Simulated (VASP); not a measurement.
Computed with HSE06 screened hybrid, VASP's PBE PAW potentials (set 64) (plane waves; VASP).

Input for VASP

### KPOINTS
```
Automatic mesh
0
Gamma
1 1 1
0 0 0
```

### INCAR
```
AEXX=0.25
ALGO=Normal
EDIFF=1E-5
ENCUT=400
GGA=PE
HFSCREEN=0.2
ISIF=0
ISMEAR=0
ISYM=0
LASPH=.TRUE.
LCHARG=.FALSE.
LHFCALC=.TRUE.
LMAXMIX=6
LREAL=Auto
LWAVE=.FALSE.
NELECT=506.0
NELM=50
NELMIN=4
PREC=Normal
PRECFOCK=Fast
SIGMA=0.05
SYSTEM=Hf32HO63
```

POSCAR:
```
Hf32HO63
1.0
 10.2706259136   0.0000000000  -0.0142666466
  0.0000000000  10.3806340934   0.0000000000
 -1.7810476476   0.0000000000  10.4743597843
Hf O H
32 63 1
Cart
  0.7985791481   2.3591098975   3.7035816139
  3.4449302606   2.8101375492   1.5381023873
  2.9893008537   5.0070116348   4.1029701428
  1.2311218490   0.2180268963   1.0842677126
 -0.1224436935   2.3750760269   8.9531004822
  2.5090508218   2.7520456627   6.7999653962
  2.1119885316   4.9756051602   9.3950749211
  0.3262948347   0.2101591272   6.3073237345
  0.7748192274   7.5643291292   3.6992835289
  3.4577404866   8.0125708897   1.5258329160
  3.0102227848  10.1391948281   4.1503968710
  1.2231602256   5.4158675722   1.0740722196
 -0.1027011345   7.5695324418   8.9445759346
  2.5600558297   8.0005180537   6.7737113397
  2.1236960846  10.1522319527   9.3885572562
  0.3388219135   5.4229683817   6.3370545912
  5.9145848436   2.3672247475   3.7009218778
  8.5897270781   2.8078107757   1.5239938182
  8.1588738509   4.9501244354   4.1356129255
  6.3675565558   0.2327767517   1.0724381496
  5.0376122830   2.3913924581   8.9198178548
  7.6992103338   2.8084767048   6.7571635432
  7.2537595974   4.9660110512   9.3883895478
  5.4767418606   0.2223219438   6.3067933792
  5.9188020695   7.5524484530   3.6981063447
  8.5805189302   8.0063943314   1.5219272035
  8.1310545897  10.1561265776   4.1266815249
  6.3680803760   5.4061634389   1.0862114431
  5.0270694041   7.5523314591   8.9422770275
  7.7059601434   8.0298474849   6.7655684468
  7.2415833716  10.1563568471   9.3824491984
  5.5591632741   5.4488365263   6.3303730729
  1.5564327144   3.8450090838   5.1709080966
  2.8094017165   1.3383651976   0.1036178689
  2.3691388223   1.2522362824   2.7303083191
  1.8679306644   3.9387470017   2.5125832229
  0.0478468404   1.7193012892   1.8223796126
  4.1854505061   3.4749649016   3.4669847727
  4.6529981201   4.2872745180   0.7935464676
 -0.4080930875   0.8708811858   4.4223741842
  0.5364218575   3.8539792077  10.3679651770
  1.9106186001   1.3101228556   5.3424385901
  1.4931505490   1.2802495778   7.9526359534
  0.9705872384   3.9316274615   7.7521677575
 -0.8470800724   1.7139315626   7.0552324259
  3.3457893238   3.5472593132   8.5675369184
 -1.3037099354   0.8752423165   9.6741115074
  1.4277129755   9.0214128514   5.1314078188
  2.8084248412   6.5296569454   0.1081288000
  2.3634375646   6.4464278904   2.7179358108
  1.8783945040   9.1146491283   2.5076897389
  0.0363853355   6.9103279727   1.8118701919
  4.1965910833   8.6397295348   3.4249914282
  4.6563617092   9.4989226726   0.7899367450
 -0.3863874393   6.0473533525   4.4349417424
  0.5431863096   9.0472454548  10.3646909053
  1.9421137259   6.4996953793   5.3505335112
  1.4702502754   6.4523513345   7.9682997443
  0.9895290782   9.1327308745   7.7488829019
 -0.8446806911   6.9182011532   7.0470176527
  3.3185869269   8.6614602078   8.6500616179
  3.7576298055   9.4959617182   6.0490326781
 -1.2974659131   6.0660940603   9.6629050528
  6.5537163916   3.8609740506   5.1294283984
  7.9446160230   1.3377288284   0.0939826214
  7.4982627981   1.2558257437   2.7105767366
  7.0191131889   3.9204503877   2.5085294397
  5.1658455847   1.7191093482   1.8169701879
  9.3569760461   3.4686700259   3.4181950467
  9.7774687226   4.3112369973   0.7929539179
  4.7340126263   0.8536615606   4.4146318857
  5.6698572542   3.8509534729  10.3529364451
  7.0570384732   1.3373991135   5.3297725412
  6.5932346307   1.2639247113   7.9502090676
  6.1135846702   3.9457825574   7.7262967672
  4.2957325442   1.7827903653   6.9846766372
  8.4289301387   3.4608840655   8.6521387987
  8.9005113555   4.3034987142   6.0292727345
  3.8282308408   0.9085684132   9.6464245145
  6.5603871046   9.0415911670   5.1194593437
  7.9420960873   6.5214615531   0.1002809011
  7.4993687974   6.4411134282   2.7278965036
  6.9954461135   9.1163064484   2.5005670407
  5.1591030864   6.8811882082   1.8342696644
  9.3282314759   8.6540738884   3.4140367772
  9.7747792891   9.5035771009   0.7960977450
  4.7190369469   6.0383648777   4.4805677761
  5.6659009868   9.0421278977  10.3567433912
  7.0643310457   6.5289011366   5.3463616864
  6.6221818705   6.4580542317   7.9530815029
  6.1134199793   9.1205741243   7.7367742528
  4.2539381115   6.8280093097   7.0639711632
  8.4495089275   8.6718966067   8.6461147602
  8.8854309788   9.5092992074   6.0200695761
  3.8232079714   6.0837646764   9.6940285508
  3.8046947871   4.3124678903   6.0115263116
```

POTCAR, in this order: Hf O H (PBE.64 set). Program: vasp_gam. Read from the step before: WAVECAR.

Question: What will the output report for the largest plane-wave count and the FFT grid (NGX, NGY, NGZ)?

Answer: 
| Item | Result |
|---|---|
| largest plane-wave count | 10145 |
| FFT grid (NGX, NGY, NGZ) | 50 × 54 × 54 |

The cell is a supercell with a defect, built from monoclinic HfO2 (P2_1/c): H on an oxygen site, charge +1. The cell's shape comes from a PBE relaxation. The run is not spin-polarised, so no state with unpaired spins was tried.
